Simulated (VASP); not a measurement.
## Al3InN4: phonons with PBE

Al3InN4:

```xyz
16
Lattice="6.4642 0.0000 0.0000 0.0000 5.5874 0.0000 0.0000 0.0000 5.2239" Properties=species:S:1:pos:R:3 pbc="T T T"
Al    0.0000    1.0001    2.6120
Al    1.6121    3.7014    2.6111
Al    4.8522    3.7014    2.6111
Al    3.2321    4.5874    0.0000
Al    4.8442    1.8861    5.2231
Al    1.6200    1.8861    5.2231
In    3.2321    0.9151    2.5978
In    0.0000    4.6723    5.2098
N     0.0000    1.1367    4.5213
N     1.7589    3.6435    4.5137
N     4.7053    3.6435    4.5137
N     0.0000    4.7049    2.1910
N     3.2321    4.4508    1.9094
N     4.9911    1.9439    1.9017
N     1.4732    1.9439    1.9017
N     3.2321    0.8825    4.8030
```

The cell was built by a generator and needn't be a form met in nature.

```json
{
  "Program": "VASP 6.6.1",
  "Task": "phonons",
  "Functional": "PBE",
  "Potentials or basis": "VASP PAW PBE potentials, release 64 (Al, In_d, N)",
  "Cutoff": "520 eV",
  "k mesh": "4 × 4 × 4",
  "Occupations": "gaussian, width 0.03 eV",
  "Spin": "no spin polarisation",
  "By perturbation theory": "no",
  "Further INCAR settings": "ALGO = Fast; EDIFF = 1e-08; IBRION = 6; POTIM = 0.015; NSW = 1"
}
```

- Highest phonon frequency at Γ, LO-TO splitting left out: 734 cm⁻¹

Phonon frequencies in cm⁻¹ (negative: imaginary):
```csv
q point,frequencies
"(0.000, 0.000, 0.000)",0 0 0 122 130 134 202 207 215 221 258 281 287 300 347 376 380 384 397 428 443 444 452 475 521 527 531 559 560 568 570 581 586 617 624 626 630 647 652 657 658 668 672 686 690 691 700 734
```

Run time: 21 min on 8 MPI ranks on AMD EPYC 9R45 (Zen 5), on a shared host, peak memory 0.67 GiB a rank.
